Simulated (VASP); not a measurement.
OSZICAR of a VASP run on Li2S (antifluorite):

File OSZICAR:
```
       N       E                     dE             d eps       ncg     rms          rms(c)
DAV:   1     0.420214168928E+02    0.42021E+02   -0.61650E+03   320   0.130E+03
DAV:   2    -0.738980344237E+01   -0.49411E+02   -0.47294E+02   444   0.207E+02
DAV:   3    -0.122462852860E+02   -0.48565E+01   -0.48404E+01   502   0.590E+01
DAV:   4    -0.126532337793E+02   -0.40695E+00   -0.40621E+00   524   0.142E+01
DAV:   5    -0.126603230749E+02   -0.70893E-02   -0.70882E-02   456   0.206E+00    0.351E+00
DAV:   6    -0.123766582601E+02    0.28366E+00   -0.61838E-01   342   0.359E+00    0.253E+00
DAV:   7    -0.123542386613E+02    0.22420E-01   -0.16867E-01   454   0.206E+00    0.146E+00
DAV:   8    -0.123589000593E+02   -0.46614E-02   -0.27099E-02   428   0.124E+00    0.492E-01
DAV:   9    -0.123583277549E+02    0.57230E-03   -0.21718E-03   410   0.275E-01    0.224E-01
DAV:  10    -0.123586446289E+02   -0.31687E-03   -0.71224E-04   352   0.180E-01    0.980E-02
DAV:  11    -0.123586436107E+02    0.10181E-05   -0.33336E-05   452   0.522E-02    0.304E-02
DAV:  12    -0.123586456106E+02   -0.19998E-05   -0.49302E-06   368   0.178E-02    0.924E-03
DAV:  13    -0.123586454222E+02    0.18833E-06   -0.50819E-07   500   0.672E-03    0.474E-03
DAV:  14    -0.123586453141E+02    0.10813E-06   -0.75028E-08   224   0.281E-03    0.120E-03
DAV:  15    -0.123586453361E+02   -0.22028E-07   -0.27725E-08   192   0.147E-03
   1 F= -.12358645E+02 E0= -.12358645E+02  d E =-.367885E-20
```

Question: Which electronic solver shows in the log?

Answer: It is blocked Davidson (ALGO = Normal, or the opening steps of other solvers). The INCAR had ALGO = Normal.

Question: Can the final energy be trusted as converged?

Answer: The run converged. It stopped with EDIFF = 1E-7, NELM = 100 (PBEsol GGA, plane waves, VASP's PBE PAW potentials (set 64)).

The compound is Li2S in the antifluorite structure. This cell was strained or had an atom moved on purpose.
